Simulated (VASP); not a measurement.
Computed with PBE GGA, VASP's PBE PAW potentials (set 64) (plane waves; VASP 6.6.1).

VASP input:

File KPOINTS:
```
Automatic mesh
0
Gamma
7 7 7
0 0 0
```

**POSCAR**
```
HfO2
1.0
  0.0000000000   2.5400000000   2.5400000000
  2.5400000000   0.0000000000   2.5400000000
  2.5400000000   2.5400000000   0.0000000000
Hf O
1 2
direct
 -0.0137795276   0.0137795276   0.0334645669
  0.2500000000   0.2500000000   0.2500000000
  0.7500000000   0.7500000000   0.7500000000
```

### INCAR
```
ALGO  =  Normal
EDIFF  =  1E-7
EDIFFG  =  -0.001
ENCUT  =  520
GGA  =  PE
IBRION  =  2
ISIF  =  3
ISMEAR  =  0
LASPH  =  .TRUE.
LCHARG  =  .FALSE.
LMAXMIX  =  6
LREAL  =  .FALSE.
LWAVE  =  .FALSE.
NELM  =  100
NSW  =  40
PREC  =  Accurate
SIGMA  =  0.05
SYSTEM  =  HfO2
```

POTCAR, in this order: Hf_pv O (PBE.64 set). Program: vasp_std.

What VASP printed:

File OSZICAR:
```
...
DAV:   1    -0.302484132088E+02   -0.98299E-06   -0.32581E-04  3168   0.167E-01    0.192E-02
DAV:   2    -0.302484130109E+02    0.19789E-06   -0.90406E-06  4288   0.277E-02    0.107E-02
DAV:   3    -0.302484126751E+02    0.33581E-06   -0.54899E-07  4029   0.740E-03    0.361E-03
DAV:   4    -0.302484126497E+02    0.25417E-07   -0.14866E-07  2383   0.360E-03
   7 F= -.30248413E+02 E0= -.30248413E+02  d E =-.275013E-02
       N       E                     dE             d eps       ncg     rms          rms(c)
DAV:   1    -0.302486420660E+02   -0.22939E-03   -0.12041E-02  3028   0.103E+00    0.237E-01
DAV:   2    -0.302484750563E+02    0.16701E-03   -0.82050E-04  3518   0.228E-01    0.710E-02
DAV:   3    -0.302484472864E+02    0.27770E-04   -0.35207E-05  3829   0.540E-02    0.443E-02
DAV:   4    -0.302484403529E+02    0.69335E-05   -0.22230E-05  3805   0.404E-02    0.325E-02
DAV:   5    -0.302484401682E+02    0.18473E-06   -0.53114E-07  3448   0.648E-03    0.267E-02
DAV:   6    -0.302484393642E+02    0.80395E-06   -0.51984E-07  3742   0.449E-03    0.577E-03
DAV:   7    -0.302484394065E+02   -0.42294E-07   -0.11641E-07  1857   0.232E-03
   8 F= -.30248439E+02 E0= -.30248439E+02  d E =-.267568E-04
       N       E                     dE             d eps       ncg     rms          rms(c)
DAV:   1    -0.302484584816E+02   -0.19117E-04   -0.91614E-04  3028   0.285E-01    0.655E-02
DAV:   2    -0.302484460857E+02    0.12396E-04   -0.62309E-05  3574   0.629E-02    0.197E-02
DAV:   3    -0.302484439505E+02    0.21352E-05   -0.26761E-06  3808   0.149E-02    0.123E-02
DAV:   4    -0.302484435770E+02    0.37350E-06   -0.16829E-06  3819   0.111E-02    0.896E-03
DAV:   5    -0.302484436310E+02   -0.53933E-07   -0.37629E-08  1920   0.179E-03
   9 F= -.30248444E+02 E0= -.30248444E+02  d E =-.309813E-04
       N       E                     dE             d eps       ncg     rms          rms(c)
DAV:   1    -0.302484730683E+02   -0.29491E-04   -0.25575E-03  3000   0.476E-01    0.519E-02
DAV:   2    -0.302484646788E+02    0.83896E-05   -0.41646E-05  4316   0.582E-02    0.181E-02
DAV:   3    -0.302484605437E+02    0.41351E-05   -0.36639E-06  4176   0.186E-02    0.655E-03
DAV:   4    -0.302484600821E+02    0.46155E-06   -0.10731E-06  4285   0.986E-03    0.364E-03
DAV:   5    -0.302484601312E+02   -0.49037E-07   -0.71243E-08  1871   0.239E-03
  10 F= -.30248460E+02 E0= -.30248460E+02  d E =-.165002E-04
       N       E                     dE             d eps       ncg     rms          rms(c)
DAV:   1    -0.302485378019E+02   -0.77720E-04   -0.12547E-02  3014   0.105E+00    0.116E-01
DAV:   2    -0.302484963096E+02    0.41492E-04   -0.20519E-04  4330   0.129E-01    0.401E-02
DAV:   3    -0.302484761039E+02    0.20206E-04   -0.17966E-05  4183   0.411E-02    0.147E-02
DAV:   4    -0.302484737596E+02    0.23444E-05   -0.52866E-06  4300   0.219E-02    0.813E-03
DAV:   5    -0.302484738861E+02   -0.12651E-06   -0.37562E-07  2970   0.533E-03    0.222E-03
DAV:   6    -0.302484739100E+02   -0.23887E-07   -0.16237E-08  1969   0.120E-03
  11 F= -.30248474E+02 E0= -.30248474E+02  d E =-.302790E-04
       N       E                     dE             d eps       ncg     rms          rms(c)
DAV:   1    -0.302484742067E+02   -0.32058E-06   -0.47104E-05  3049   0.647E-02    0.722E-03
DAV:   2    -0.302484740432E+02    0.16343E-06   -0.76424E-07  4302   0.789E-03    0.250E-03
DAV:   3    -0.302484739685E+02    0.74740E-07   -0.63079E-08  2004   0.253E-03
  12 F= -.30248474E+02 E0= -.30248474E+02  d E =-.303375E-04
       N       E                     dE             d eps       ncg     rms          rms(c)
DAV:   1    -0.302484798710E+02   -0.58278E-05   -0.15186E-03  3000   0.367E-01    0.402E-02
DAV:   2    -0.302484747883E+02    0.50827E-05   -0.24876E-05  4337   0.450E-02    0.139E-02
DAV:   3    -0.302484723528E+02    0.24356E-05   -0.21605E-06  4148   0.143E-02    0.518E-03
DAV:   4    -0.302484720315E+02    0.32123E-06   -0.64695E-07  4274   0.766E-03    0.285E-03
DAV:   5    -0.302484719991E+02    0.32454E-07   -0.43909E-08  1773   0.188E-03
  13 F= -.30248472E+02 E0= -.30248472E+02  d E =-.283681E-04
       N       E                     dE             d eps       ncg     rms          rms(c)
DAV:   1    -0.302484796279E+02   -0.75964E-05   -0.11348E-03  3000   0.317E-01    0.350E-02
DAV:   2    -0.302484759004E+02    0.37275E-05   -0.18554E-05  4316   0.389E-02    0.121E-02
DAV:   3    -0.302484740630E+02    0.18373E-05   -0.16172E-06  4204   0.124E-02    0.441E-03
DAV:   4    -0.302484738642E+02    0.19883E-06   -0.47781E-07  4204   0.659E-03    0.243E-03
DAV:   5    -0.302484738965E+02   -0.32240E-07   -0.32063E-08  1801   0.160E-03
  14 F= -.30248474E+02 E0= -.30248474E+02  d E =-.302655E-04
       N       E                     dE             d eps       ncg     rms          rms(c)
DAV:   1    -0.302484797276E+02   -0.58634E-05   -0.34722E-04  3028   0.174E-01    0.345E-02
DAV:   2    -0.302484758431E+02    0.38845E-05   -0.13545E-05  4295   0.313E-02    0.137E-02
DAV:   3    -0.302484746783E+02    0.11648E-05   -0.13318E-06  4218   0.109E-02    0.578E-03
DAV:   4    -0.302484744730E+02    0.20532E-06   -0.52639E-07  4239   0.664E-03    0.389E-03
DAV:   5    -0.302484744153E+02    0.57687E-07   -0.34016E-08  1780   0.168E-03
  15 F= -.30248474E+02 E0= -.30248474E+02  d E =-.518884E-06
       N       E                     dE             d eps       ncg     rms          rms(c)
DAV:   1    -0.302484748883E+02   -0.41529E-06   -0.26230E-05  3014   0.478E-02    0.958E-03
DAV:   2    -0.302484746253E+02    0.26298E-06   -0.10220E-06  4295   0.860E-03    0.383E-03
DAV:   3    -0.302484745277E+02    0.97644E-07   -0.94866E-08  2382   0.299E-03
  16 F= -.30248475E+02 E0= -.30248475E+02  d E =-.631235E-06
       N       E                     dE             d eps       ncg     rms          rms(c)
DAV:   1    -0.302484746231E+02    0.22421E-08   -0.85100E-06  3084   0.272E-02    0.619E-03
DAV:   2    -0.302484745441E+02    0.78969E-07   -0.32707E-07  3651   0.490E-03
  17 F= -.30248475E+02 E0= -.30248475E+02  d E =-.647667E-06
       N       E                     dE             d eps       ncg     rms          rms(c)
DAV:   1    -0.302484746621E+02   -0.39001E-07   -0.17574E-05  3042   0.392E-02    0.875E-03
DAV:   2    -0.302484744417E+02    0.22041E-06   -0.68613E-07  4351   0.709E-03    0.359E-03
DAV:   3    -0.302484743637E+02    0.77986E-07   -0.95745E-08  2354   0.299E-03
  18 F= -.30248474E+02 E0= -.30248474E+02  d E =-.467244E-06
       N       E                     dE             d eps       ncg     rms          rms(c)
DAV:   1    -0.302484746234E+02   -0.18169E-06   -0.80930E-06  3007   0.267E-02    0.469E-03
DAV:   2    -0.302484745400E+02    0.83358E-07   -0.31186E-07  3672   0.483E-03
  19 F= -.30248475E+02 E0= -.30248475E+02  d E =-.643566E-06
       N       E                     dE             d eps       ncg     rms          rms(c)
DAV:   1    -0.302484746104E+02    0.12940E-07   -0.13018E-06  3231   0.107E-02    0.294E-03
DAV:   2    -0.302484745705E+02    0.39952E-07   -0.53916E-08  2032   0.206E-03
  20 F= -.30248475E+02 E0= -.30248475E+02  d E =-.674032E-06
       N       E                     dE             d eps       ncg     rms          rms(c)
DAV:   1    -0.302484749779E+02   -0.36749E-06   -0.33469E-05  3000   0.538E-02    0.791E-03
DAV:   2    -0.302484748055E+02    0.17240E-06   -0.91902E-07  4372   0.885E-03    0.412E-03
DAV:   3    -0.302484746981E+02    0.10739E-06   -0.15977E-07  2977   0.393E-03    0.739E-04
DAV:   4    -0.302484746984E+02   -0.27353E-09   -0.28363E-08  1829   0.156E-03
  21 F= -.30248475E+02 E0= -.30248475E+02  d E =-.127914E-06
```

OUTCAR:
```
------------------------ aborting loop because EDIFF is reached ----------------------------------------
  FORCE on cell =-STRESS in cart. coord.  units (eV):
  Direction    XX          YY          ZZ          XY          YZ          ZX
  --------------------------------------------------------------------------------------
  Total       -0.0003799     -0.0003260     -0.0001787     -0.0004365      0.0000000      0.0000000
  in kB       -0.0186527     -0.0160084     -0.0087753     -0.0214340      0.0000000      0.0000000
  external PRESSURE =      -0.0144788 kB  Pullay stress =       0.0000000 kB
  volume of cell :       32.63
      direct lattice vectors                 reciprocal lattice vectors
     0.000073687  2.536223654  2.536214871    -0.197149475  0.197149225  0.197144180
     2.536221005  0.000074259  2.536214871     0.197149475 -0.197149225  0.197144180
     2.536294693  2.536297913 -0.000000000     0.197137931  0.197137769 -0.197144180
 POSITION                                       TOTAL-FORCE (eV/Angst)
 -----------------------------------------------------------------------------------
      0.04010      2.55294      2.53621        -0.000647     -0.000263      0.000000
      1.30805      1.28476      1.26807         0.000324      0.000132      0.000339
      3.84434      3.82105      3.80436         0.000324      0.000132     -0.000339
 -----------------------------------------------------------------------------------
    total drift:                               -0.000001     -0.000437      0.000001
  FREE ENERGIE OF THE ION-ELECTRON SYSTEM (eV)
  ---------------------------------------------------
  free  energy   TOTEN  =       -30.2484746984 eV

  energy  without entropy=      -30.2484746984  energy(sigma->0) =      -30.24847470

 reached required accuracy - stopping structural energy minimisation
```
(Selected blocks of OUTCAR.)

CONTCAR:
```
HfO2
   1.00000000000000
     0.0000736874469950    2.5362236540125238    2.5362148710651993
     2.5362210051284810    0.0000742586731281    2.5362148710651993
     2.5362946925754759    2.5362979126856522   -0.0000000000000000
  Hf              O
     1     2
Direct
     0.9954040266512089    0.0045959733487911    0.0111854480980775
     0.2454011072163623    0.2545846614675717    0.2611466750589949
     0.7454153385324284    0.7545988927836379    0.7611324437429288
```

OUTCAR:
```
 val. band max:        4.1768073135   @ k =   0.4286   0.4286  -0.1429

 cond. band min:       8.1441547599   @ k =   0.0000   0.0000   0.0000


 Fermi energy:         4.3994786823

 k-point     1 :       0.0000    0.0000    0.0000
  band No.  band energies     occupation
      1     -25.4269      2.00000
      2     -25.4269      2.00000
      3     -25.4269      2.00000
      4     -14.4566      2.00000
      5     -11.4305      2.00000
      6      -1.0668      2.00000
      7      -1.0667      2.00000
      8      -1.0665      2.00000
      9       3.6606      2.00000
     10       3.6607      2.00000
     11       3.6608      2.00000
     12       8.1442      0.00000
     13       8.1442      0.00000
     14      10.0923      0.00000
     15      14.6707      0.00000

 k-point     2 :       0.1429    0.0000    0.0000
  band No.  band energies     occupation
      1     -25.5127      2.00000
      2     -25.4363      2.00000
      3     -25.4363      2.00000
      4     -14.1901      2.00000
      5     -11.6451      2.00000
      6      -0.8733      2.00000
      7      -0.8731      2.00000
      8      -0.5357      2.00000
      9       3.0841      2.00000
     10       3.3057      2.00000
     11       3.3057      2.00000
     12       8.5014      0.00000
     13       8.5015      0.00000
     14      10.8505      0.00000
     15      13.8246      0.00000

 k-point     3 :       0.0000    0.0000    0.1429
  band No.  band energies     occupation
      1     -25.5127      2.00000
      2     -25.4363      2.00000
      3     -25.4363      2.00000
      4     -14.1901      2.00000
      5     -11.6451      2.00000
      6      -0.8732      2.00000
      7      -0.8730      2.00000
      8      -0.5359      2.00000
      9       3.0842      2.00000
     10       3.3057      2.00000
     11       3.3057      2.00000
     12       8.5014      0.00000
     13       8.5014      0.00000
     14      10.8504      0.00000
     15      13.8243      0.00000
...
```

Unless said otherwise, spin-orbit coupling is left out, though it shifts the bands of the heavy elements here.

The compound is HfO2 in the fluorite structure, the high-temperature cubic form, which is unstable at 0 K; the monoclinic form is the stable one. In the starting cell atoms are displaced from their ideal sites. This run relaxes it. The displaced start keeps only a mirror plane, and the atoms still go back to the cubic sites: the three-atom cell has no room for the distortion towards the tetragonal form, which needs a larger cell.
